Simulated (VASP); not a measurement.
Take AlSb (zinc blende), without spin-orbit terms, in VASP with PAW potentials, and its band gap.

**Question.** One run gives 2.50 eV. Which level is it?
A) PBE0 (PBE cell)
B) HSEsol (PBE cell)
C) revTPSS (own cell)
D) LDA (own cell)

**Answer.** A, PBE0 (PBE cell).  The others give 1.12 (LDA (own cell)), 1.23 (revTPSS (own cell)), 1.83 (HSEsol (PBE cell)).

Only levels that ran to the end are used. Left out are those held back, those with too coarse a band path, GW runs whose mesh misses a band edge, hybrids' fits of cells that aren't cubic and levels without matching references; a question may draw on a part of the rest.

The compound is AlSb in the zinc blende structure.
